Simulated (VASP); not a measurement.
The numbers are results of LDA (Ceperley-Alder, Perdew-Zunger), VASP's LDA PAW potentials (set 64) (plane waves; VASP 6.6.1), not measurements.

Input for VASP

INCAR:
```
# general
SYSTEM  = Ag2O
PREC    = Accurate
ENCUT   = 520
LREAL   = .False.
LASPH   = .True.
ICHARG  = 11

# electronic loop
EDIFF   = 1E-7
NELM    = 100
ALGO    = Normal
LMAXMIX = 4

# smearing
ISMEAR  = 0
SIGMA   = 0.05

# output
LWAVE   = .False.
LCHARG  = .False.
LORBIT  = 11
```

File KPOINTS:
```
k-points along high-symmetry lines
15
Line-mode
Reciprocal
  0.000000   0.000000   0.000000 ! GAMMA
  0.000000   0.500000   0.000000 ! X

  0.000000   0.500000   0.000000 ! X
  0.500000   0.500000   0.000000 ! M

  0.500000   0.500000   0.000000 ! M
  0.000000   0.000000   0.000000 ! GAMMA

  0.000000   0.000000   0.000000 ! GAMMA
  0.500000   0.500000   0.500000 ! R

  0.500000   0.500000   0.500000 ! R
  0.000000   0.500000   0.000000 ! X

  0.500000   0.500000   0.500000 ! R
  0.500000   0.500000   0.000000 ! M
```

**POSCAR**
```
Ag2O
1
    4.6397837844     0.0000000000     0.0000000000
    0.0000000000     4.6397837844     0.0000000000
    0.0000000000     0.0000000000     4.6397837844
Ag O
4 2
Direct
  0.7500000000   0.2500000000   0.7500000000
  0.2500000000   0.7500000000   0.7500000000
  0.7500000000   0.7500000000   0.2500000000
  0.2500000000   0.2500000000   0.2500000000
  0.0000000000   0.0000000000   0.0000000000
  0.5000000000   0.5000000000   0.5000000000
```

POTCAR, in this order: Ag O (LDA.64 set). Program: vasp_std. Read from the step before: CHGCAR.

Output of the run:

### OUTCAR
```
 ion  position               nearest neighbor table
   1  0.750  0.250  0.750-   5 2.01   6 2.01   4 3.28   2 3.28   3 3.28   3 3.28   4 3.28   2 3.28
                             3 3.28   3 3.28   2 3.28   4 3.28   4 3.28   2 3.28
   2  0.250  0.750  0.750-   5 2.01   6 2.01   4 3.28   1 3.28   3 3.28   3 3.28   4 3.28   1 3.28
                             4 3.28   4 3.28   1 3.28   3 3.28   3 3.28   1 3.28
   3  0.750  0.750  0.250-   5 2.01   6 2.01   4 3.28   1 3.28   2 3.28   1 3.28   2 3.28   1 3.28
                             4 3.28   1 3.28   2 3.28   4 3.28   2 3.28   4 3.28
   4  0.250  0.250  0.250-   5 2.01   6 2.01   3 3.28   1 3.28   2 3.28   1 3.28   2 3.28   2 3.28
                             3 3.28   2 3.28   1 3.28   3 3.28   1 3.28   3 3.28
   5  0.000  0.000  0.000-   1 2.01   2 2.01   3 2.01   4 2.01
   6  0.500  0.500  0.500-   1 2.01   2 2.01   3 2.01   4 2.01
  LATTYP: Found a simple cubic cell.
 ALAT       =     4.6397837844
 Subroutine PRICEL returns:
 Original cell was already a primitive cell.
 Subroutine GETGRP returns: Found 48 space group operations
The static configuration has the point symmetry T_d .
 The point group associated with its full space group is O_h .
The dynamic configuration has the point symmetry T_d .
 Subroutine INISYM returns: Found 48 space group operations
   k-points           NKPTS =     90   k-points in BZ     NKDIM =     90   number of bands    NBANDS=     33
   number of dos      NEDOS =    301   number of ions     NIONS =      6
   total plane-waves  NPLWV =  46656
   dimension x,y,z NGX =    36 NGY =   36 NGZ =   36
   dimension x,y,z NGXF=    72 NGYF=   72 NGZF=   72
...
```

**OSZICAR**
```
       N       E                     dE             d eps       ncg     rms          rms(c)
DAV:   1     0.381590029902E+03    0.38159E+03   -0.29453E+04  5940   0.165E+03
DAV:   2    -0.692603586638E+01   -0.38852E+03   -0.37770E+03  6523   0.369E+02
DAV:   3    -0.257587974467E+02   -0.18833E+02   -0.18527E+02  6883   0.793E+01
DAV:   4    -0.259940885440E+02   -0.23529E+00   -0.23504E+00  6463   0.938E+00
DAV:   5    -0.259965059216E+02   -0.24174E-02   -0.24165E-02  6873   0.904E-01
DAV:   6    -0.259965517236E+02   -0.45802E-04   -0.45801E-04  6603   0.123E-01
DAV:   7    -0.259965529372E+02   -0.12136E-05   -0.12131E-05  6872   0.188E-02
DAV:   8    -0.259965529803E+02   -0.43126E-07   -0.43492E-07  5608   0.339E-03
   1 F= -.25996553E+02 E0= -.25995952E+02  d E =-.120120E-02
```

### OUTCAR
```
 val. band max:        5.0580072224   @ k =   0.0000   0.0000   0.0000

 cond. band min:       5.1699161374   @ k =   0.0000   0.0000   0.0000



 k-point     1 :       0.0000    0.0000    0.0000
  band No.  band energies     occupation
      1     -14.0969      2.00000
      2     -13.2499      2.00000
      3      -2.4434      2.00000
      4      -2.4434      2.00000
      5      -2.4434      2.00000
      6      -0.0401      2.00000
      7       0.4219      2.00000
      8       0.4219      2.00000
      9       0.6421      2.00000
     10       0.6421      2.00000
     11       0.6421      2.00000
     12       0.9017      2.00000
     13       0.9017      2.00000
     14       0.9017      2.00000
     15       1.6803      2.00000
     16       1.6803      2.00000
     17       1.8607      2.00000
     18       1.8607      2.00000
     19       1.8607      2.00000
     20       2.0893      2.00000
     21       2.0893      2.00000
     22       2.0893      2.00000
     23       2.3067      2.00000
     24       2.3067      2.00000
     25       2.3067      2.00000
     26       5.0580      1.93991
     27       5.0580      1.93991
     28       5.0580      1.93991
     29       5.1699      0.19874
     30       6.7509      0.00000
     31       6.7509      0.00000
     32      12.4726      0.00000
     33      12.4726      0.00000

 k-point     2 :       0.0000    0.0357    0.0000
  band No.  band energies     occupation
      1     -14.0943      2.00000
      2     -13.2528      2.00000
      3      -2.4387      2.00000
      4      -2.4387      2.00000
      5      -2.4367      2.00000
      6      -0.0339      2.00000
      7       0.4075      2.00000
      8       0.4255      2.00000
      9       0.5957      2.00000
     10       0.5957      2.00000
     11       0.6441      2.00000
     12       0.9015      2.00000
     13       0.9313      2.00000
     14       0.9313      2.00000
     15       1.6816      2.00000
     16       1.6843      2.00000
...
```

The density is held fixed in this step, so its total energy and stress have no physical meaning.

The compound is Ag2O in the cuprite structure. It was relaxed first, which changed the volume by -6 %.
